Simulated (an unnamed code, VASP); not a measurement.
## Cross-check of Ta2CS2 (Ta2CS2 MXene bilayer, AB) between VASP and the unnamed code

Aim: how closely do two programs agree when they are given the same cell, functional and k mesh? Of the first pair: The structure shown is the start of the unnamed-code relaxation below; VASP solves that cell, so the two are compared at the walk's first step.

Calculated with the unnamed code; plane waves, with VASP 6.6.1 beside it; PBE with D3(BJ).

### 1. Starting point

The cell holds 10 atoms: 4 S, 4 Ta and 2 C. Cell: a = 3.226 Å, b = 3.226 Å, c = 61.433 Å, α = 90.0°, β = 90.0°, γ = 120.0°. Vacuum lies along c.

### 2. The unnamed code: relaxation, PBE with D3(BJ)

The unnamed code runs on its default PAW (the set named soft_2) files.

The two programs are compared at the cell with which this relaxation starts, whose forces are those of its first step.

input.yaml

```yaml
crystal:
  lattice:
    - [3.22608, 0.0, 0.0]
    - [-1.61304, 2.7938672346, 0.0]
    - [0.0, 0.0, 61.4327961502]
  atoms:
    - { symbol: S, position: [0.3333333333, 0.6666666667, 0.376020651] }
    - { symbol: Ta, position: [0.6666666667, 0.3333333333, 0.4050812494] }
    - { symbol: C, position: [0.0, 0.0, 0.4258018628] }
    - { symbol: Ta, position: [0.3333333333, 0.6666666667, 0.4465224762] }
    - { symbol: S, position: [0.6666666667, 0.3333333333, 0.4755830746] }
    - { symbol: S, position: [0.6666666667, 0.3333333333, 0.5244169254] }
    - { symbol: Ta, position: [0.0, 0.0, 0.5534775238] }
    - { symbol: C, position: [0.3333333333, 0.6666666667, 0.5741981372] }
    - { symbol: Ta, position: [0.6666666667, 0.3333333333, 0.5949187506] }
    - { symbol: S, position: [0.0, 0.0, 0.623979349] }
  periodic: [true, true, false]
kpoints:
  mp_grid: { grid: [12, 12, 1] }
hamiltonian:
  xc: pbe
  dispersion: d3bj
scf:
  occupations: { method: fermi_dirac, width: 0.05 }
  convergence: { dr2_threshold: 1.0e-09 }
relax:
  f_tol: 0.004
  max_steps: 90
  cell: {}
output:
  write_potential: true
  write_density: true
  volumetric_format: npy
```

The run is started by

```sh
dft run input.yaml --threads 4 --pin off --max-ram 6144MiB --backend cpu --events-out ev --progress --plain --runs-dir out
```

Numbers of over 12 decimals in the logs are rounded to 6 here.

The program printed:

```text
Warning: relax.cell: scf.convergence.dr2_threshold = 1e-9 eV is looser than the 1.57061319526e-10 eV advised for a relaxation that steers and ends on the stress (1e-10 eV for each atom of the cell: 10, times the square of relax.cell.stress_2d_tol = 0.05 N/m over 25.2 Å (the atoms' height at the walk's start and 5 Å past either face), 1.982e-2 GPa, over a crystal's default 0.05). What an SCF threshold leaves in a stress goes as its square root, and in the free energy as the threshold itself, and one threshold admits the most on a small cell: [figures from the program's tests cut] Set scf.convergence.dr2_threshold to 1.57061319526e-10 eV or tighter. [rest of the remark cut]
Engine: dft, aarch64-unknown-linux-gnu
Pseudopotentials: kind: paw
Pseudopotential: S, paw, valence charge 6, recommended cutoff 420 eV (normal), S.paw
Pseudopotential: Ta, paw, valence charge 13, recommended cutoff 420 eV (normal), Ta.paw
Pseudopotential: C, paw, valence charge 4, recommended cutoff 420 eV (normal), C.paw
Functional definition: PBE
  parameter kappa = 0.804
  parameter beta = 0.066725
  exchange = pbe_x(kappa = kappa, mu = beta*pi^2/3)
  correlation = pbe_c(beta = beta)
Crystal: 10 atoms, lattice volume = 553.708 Å³
Basis set: ecut = 420 eV, 11005 PW (Γ), exchange–correlation on 48×48×864 points (8 copies of the dense FFT grid, shifted against one another)
Bands: 52, of which v1, the nominal top of the filled ones, is band 42 counted from 1 (41 counted from 0)
Symmetry: 12 space group operations
Space group: P-3m1 (ITA 164), of the structure as read, at distance tolerance 8.2e-5 Å
k-points: 19 of 144
Non-local potential: S, projectors of the file, l = 0: 2, l = 1: 2, l = 2: 2
Non-local potential: Ta, projectors of the file, l = 0: 3, l = 1: 2, l = 2: 2, l = 3: 1
Non-local potential: C, projectors of the file, l = 0: 2, l = 1: 2, l = 2: 1
PAW form: soft (Blöchl's): semilocal exchange-correlation on the pseudo side does not see the compensation charge
PAW one-centre angular grid: S, 110 points (default); XC on 64 Gauss nodes
PAW one-centre angular grid: Ta, 590 points (default); XC on 64 Gauss nodes
PAW one-centre angular grid: C, 110 points (default); XC on 64 Gauss nodes
Initial density: superposition of atomic densities (neutral atoms: chi_scale 0, normalization atom), corrected by the library's trained network
Initial wavefunctions: pseudopotential atomic-orbital guess
Functional: x = pbe(κ = 0.804, μ = 0.219515), c = pbe(β = 0.066725)
SCF iter   1: F=—  HF=-43851.249191 eV  |F-HF|=—  |Δ(HF+E_count)|=         —  Δρ=2.17e-3  dr2=1.62e-1  ethr=1.77e-3  ⟨swp⟩=12.8  Hψ=6408  notcnv=0  defer=7
preconditioner: auto → LDOS  [metal: Δε(μ)=0.056 eV  Ē_g=7.735 eV  σ=0.050 eV  W_gap=0.27  n_scr=38 (ndim 8)  ℏωp=11.4 eV  f_vac=0.693  D(μ)=2.82/eV (n_scr^D=18)  β→1.0]
SCF iter   2: F=—  HF=-43851.255742 eV  |F-HF|=—  |Δ(HF+E_count)|=   6.55e-3  Δρ=1.46e-3  dr2=7.61e-2  ethr=1.93e-4  ⟨swp⟩=4.4  Hψ=2552  notcnv=0  defer=45
SCF iter   3: F=—  HF=-43851.249182 eV  |F-HF|=—  |Δ(HF+E_count)|=   6.56e-3  Δρ=2.30e-4  dr2=8.20e-4  ethr=9.06e-5  ⟨swp⟩=3.1  Hψ=1568  notcnv=0  defer=45
SCF iter   4: F=—  HF=-43851.249300 eV  |F-HF|=—  |Δ(HF+E_count)|=   1.18e-4  Δρ=1.24e-4  dr2=1.87e-4  ethr=9.77e-7  ⟨swp⟩=4.0  Hψ=2567  notcnv=0  defer=45
SCF iter   5: F=—  HF=-43851.249272 eV  |F-HF|=—  |Δ(HF+E_count)|=   2.81e-5  Δρ=3.09e-5  dr2=6.14e-6  ethr=2.22e-7  ⟨swp⟩=3.6  Hψ=2197  notcnv=0  defer=45
SCF iter   6: F=—  HF=-43851.249138 eV  |F-HF|=—  |Δ(HF+E_count)|=   1.33e-4  Δρ=8.94e-6  dr2=4.44e-7  ethr=7.31e-9  ⟨swp⟩=3.2  Hψ=2267  notcnv=0  defer=44
SCF iter   7: F=—  HF=-43851.249138 eV  |F-HF|=—  |Δ(HF+E_count)|=   4.63e-8  Δρ=2.53e-6  dr2=2.61e-8  ethr=5.28e-10  ⟨swp⟩=3.2  Hψ=2210  notcnv=0  defer=44
SCF iter   8: F=—  HF=-43851.249138 eV  |F-HF|=—  |Δ(HF+E_count)|=   4.70e-8  Δρ=5.22e-7  dr2=1.53e-9  ethr=3.11e-11  ⟨swp⟩=3.7  Hψ=2427  notcnv=0  defer=44
SCF iter   9: F=-43851.249138 eV  HF=-43851.249138 eV  |F-HF|=2.60e-9  |Δ(HF+E_count)|=   1.18e-8  Δρ=1.33e-7  dr2=1.13e-10  ethr=1.19e-12  ⟨swp⟩=13.3  Hψ=8770  notcnv=0
SCF 1 converged in 9 iterations: F = -43851.249138 eV  dr2 = 1.13e-10
  greatest PAW one-centre occupation: 0.999 electrons in one spin orbital (limit 2), on the Ta atom at site 8 (counted from 0), in its partial waves of l = 0
[...]
SCF iter   2: F=—  HF=-43852.265328 eV  |F-HF|=—  |Δ(HF+E_count)|=   2.60e-3  Δρ=4.96e-6  dr2=1.28e-7  ethr=1.67e-9  ⟨swp⟩=4.3  Hψ=2959  notcnv=0
SCF iter   3: F=—  HF=-43852.265327 eV  |F-HF|=—  |Δ(HF+E_count)|=   1.46e-6  Δρ=1.73e-6  dr2=2.08e-8  ethr=1.53e-10  ⟨swp⟩=3.4  Hψ=2226  notcnv=0
SCF iter   4: F=-43852.265328 eV  HF=-43852.265328 eV  |F-HF|=8.78e-8  |Δ(HF+E_count)|=   1.41e-6  Δρ=3.86e-7  dr2=9.86e-10  ethr=1.19e-12  ⟨swp⟩=18.6  Hψ=11406  notcnv=0
SCF 7 converged in 4 iterations: F = -43852.265328 eV  dr2 = 9.86e-10
relax step   7: F+E_penalty+E_count = -43852.26532844 eV  Δ(F+E_penalty+E_count) = -2.049e-3 eV  max|allowed force component| = 2.174e-3 eV/Å  Δτ_max = 0.0000 Å  P = +0.040 N/m  Ω = 564.296 Å³  fix = [c, alpha, beta]  reactions: c +0.000 N/m  stress off target by 3.99e-2 N/m on what of the cell is left free  SCF on the basis re-selected at this cell (its energy is not comparable with the rows above)  (4 SCF iters)
basis re-selected at this cell: Δ(F+E_penalty+E_count) = -2.049e-3 eV, ΔP = +0.040 N/m vs the last step (what re-selecting the basis moved, of the pressure what is left beyond the Pulay correction that the steps carried, after the strain that the cell walked since its last selection, with what the two solves' SCF thresholds leave and, on support functions, any second-order correction that the steps lacked; it is no m [...]
WARN: The output density's exchange-correlation potential varies sharply where the density is thin. Do not read a vacuum level from v_tot or v_xc, or from such a field of the output density. On a cell that repeats whose density bears no net charge and no dipole along the vacuum's axis use v_es (v_loc + v_h of the components); under efield.dipole_correction with no amplitude use v_es + v_field, which holds any externa [...]
SCF converged after 4 iterations
Free energy (F): -43852.265328 eV
Harris-Foulkes:  -43852.265328 eV  (|F-HF|=8.78e-8)
Internal energy: -43852.239220 eV  (E = F + TS)
E sigma→0 (E₀):  -43852.252274 eV
Entropy (-TS):   -0.026108 eV (-2.611 meV/atom)
Fermi energy:    -5.352744 eV
--- Per-component energies (eV) ---
  E_band       = -2145.662650
  E_kinetic    = 2075.090613
  E_local      = -686485.467932  (includes V_loc(G=0)·N_el)
  E_nonlocal   = 225.104170
  E_hartree    = 341908.983223
  E_xc         = -1363.690375
  E_vxc        = -1292.089990  (∫ρ·V_xc dr)
  E_paw        = -36186.513721  (= ΣΔE_a)
  E_vpaw       = -486.265094  (= ΣTr[D̂ρ^β])
  E_aug_tail   = 0.000636  (compensation charges beyond the density's cutoff)
  E_ewald      = 335978.020050
  E_disp       = -3.765885  (pairwise vdW)
  E_smearing   = -0.026108  (= −TS)
  E_closure    = 0.000000  (closes the sum)
  Σ components = -43852.265328   (vs F -43852.265328, Δ=0.00e0)
--- Forces (eV/Å), atoms counted from 1 ---
  atom   1  S     -0.00000000     0.00000000    -0.00105163
  atom   2  Ta     0.00000000     0.00000000     0.00045081
  atom   3  C      0.00000000     0.00000000     0.00217372
  atom   4  Ta    -0.00000000    -0.00000000    -0.00014387
  atom   5  S     -0.00000000    -0.00000000    -0.00126899
  atom   6  S      0.00000000     0.00000000     0.00126899
  atom   7  Ta     0.00000000     0.00000000     0.00014387
  atom   8  C     -0.00000000    -0.00000000    -0.00217372
  atom   9  Ta    -0.00000000    -0.00000000    -0.00045081
  atom  10  S     -0.00000000    -0.00000000     0.00105163
  max |Σ_I F_I| component: 3.36e-17 eV/Å
--- 2D stress c σ (N/m, compression-positive) ---
        0.039950       0.000000       0.000000
        0.000000       0.039950       0.000000
        0.000000       0.000000       0.000000
  P = ½ c Tr σ = 0.0399 N/m
--- Band table (eV; the first three rows and the last of 19) ---
  k-point 0: bands = [... 38 lower, -6.0656, -6.0656, -5.6243, -5.6243, -5.5791, -5.5791, -5.5791, -5.3030, ... 6 higher]
  k-point 1: bands = [... 38 lower, -6.5650, -6.5496, -5.9172, -5.8145, -5.2058, -5.1714, -5.0430, -4.8436, ... 6 higher]
  k-point 2: bands = [... 38 lower, -6.9744, -6.9545, -6.4453, -6.3675, -4.8508, -4.8243, -4.6103, -4.3759, ... 6 higher]
  k-point 18: bands = [... 38 lower, -8.8531, -8.4683, -4.5647, -4.4571, -4.4571, -4.4259, -4.4259, -4.3478, ... 6 higher]
  the weakly bound empty levels are not read free of the cell's end (no_gap_told)
--- Relaxed structure (6 steps of the walk, 6 accepted, 1 SCFs on fresh bases) ---
  F+E_penalty+E_count = -43852.26532844 eV   max|allowed force component| = 2.174e-3 eV/Å   (the final SCF, on the basis selected at the relaxed cell)
  cell:  # Å, volume = 564.2957 Å³
    - [3.256776, 0, 0]
    - [-1.628388, 2.820451, 0]
    - [0, 0, 61.4327961502]
  atoms:
    - { symbol: S, position: [0.333333, 0.666667, 0.381506] }
    - { symbol: Ta, position: [0.666667, 0.333333, 0.408004] }
    - { symbol: C, position: [5.921189466277704e-18, 1.1102230246493903e-17, 0.427254] }
    - { symbol: Ta, position: [0.333333, 0.666667, 0.446576] }
    - { symbol: S, position: [0.666667, 0.333333, 0.472985] }
    - { symbol: S, position: [0.666667, 0.333333, 0.527015] }
    - { symbol: Ta, position: [5.9211894662777065e-18, 1.1102230246493911e-17, 0.553424] }
    - { symbol: C, position: [0.333333, 0.666667, 0.572746] }
    - { symbol: Ta, position: [0.666667, 0.333333, 0.591996] }
    - { symbol: S, position: [5.9211894662776995e-18, 1.11022302464939e-17, 0.618494] }
```

The job ended after 72 s (4 threads of Arm Neoverse V1, shared host; peak memory 1.4 GiB).

Reading the cycles: dr2 is the Hartree energy of the density residual (eV), the measure of convergence; HF is the Harris–Foulkes estimate of the energy, which meets the free energy F at convergence.

(Continued in part 2 of 2.)

[Lines on the potential files, build, host, timing and source positions are cut from VASP's logs without a mark.]

[Logs are printed without paths, hosts, clocks, repeated set-up lines and the standing remarks that a program may print on its own settings, such as how far it seeks lower states.]

[Hosts, paths, dates, database ids (printed as entryN), source tags and the programs' standing remarks are cut or masked in the printed files.]

[VASP runs that did not converge can be left out without a line of their own.]
